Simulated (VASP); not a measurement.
Given:

```yaml
crystal:
  lattice:
    - [3.83092, 0.00000, 0.00000]
    - [-1.91546, 3.31768, 0.00000]
    - [0.00000, 0.00000, 5.14042]
  atoms:
    - { symbol: Co, position: [0.00000, 0.00000, 0.75152] }
    - { symbol: Co, position: [0.00000, 0.00000, 0.24848] }
    - { symbol: Sb, position: [0.66667, 0.33333, 0.50000] }
    - { symbol: Te, position: [0.33333, 0.66667, 0.00000] }
```

The numbers are results of PBEsol GGA, VASP's PBE PAW potentials (set 64) (plane waves; VASP), not measurements. Settings: 400 eV cut-off, 10×10×7 Γ-centred mesh, tetrahedra with Blöchl corrections, potentials Co Sb Te.

Unless said otherwise, spin-orbit coupling is left out, though it shifts the bands of the heavy elements here.

Tabulate the total density of states (states/eV per cell) against energy (eV; zero at the valence-band maximum or, without a gap, the Fermi level).

(E (eV), DOS (states/eV)): (-9.98, 4.61); (-9.68, 0.35); (-9.28, 0.00); (-8.98, 0.00); (-8.59, 0.00); (-8.29, 0.00); (-7.89, 0.00); (-7.59, 0.00); (-7.20, 0.39); (-6.90, 1.36); (-6.50, 1.57); (-6.20, 2.22); (-5.81, 1.29); (-5.51, 1.53); (-5.21, 1.93); (-4.81, 1.77); (-4.52, 2.14); (-4.12, 3.00); (-3.82, 2.97); (-3.42, 1.86); (-3.13, 3.81); (-2.73, 9.39); (-2.43, 2.23); (-2.03, 2.35); (-1.74, 3.22); (-1.34, 13.2); (-1.04, 7.00); (-0.74, 7.73); (-0.34, 3.59); (-0.05, 3.32); (0.35, 2.47); (0.65, 2.89); (1.04, 1.34); (1.34, 1.73); (1.74, 2.20); (2.04, 1.74); (2.44, 1.74); (2.73, 2.06); (3.13, 1.89); (3.43, 0.45)
Within 2 eV below the Fermi level the largest weight inside VASP's projection spheres is Co d.

The structure comes from a computed database's Co2SbTe entry (P-6m2); how it stands against other phases isn't given here. It was relaxed first, which changed the volume by -5 %. The run is not spin-polarised, so no magnetic state was tried. The electron count is odd and the run is not spin-polarised, which forces a metal.
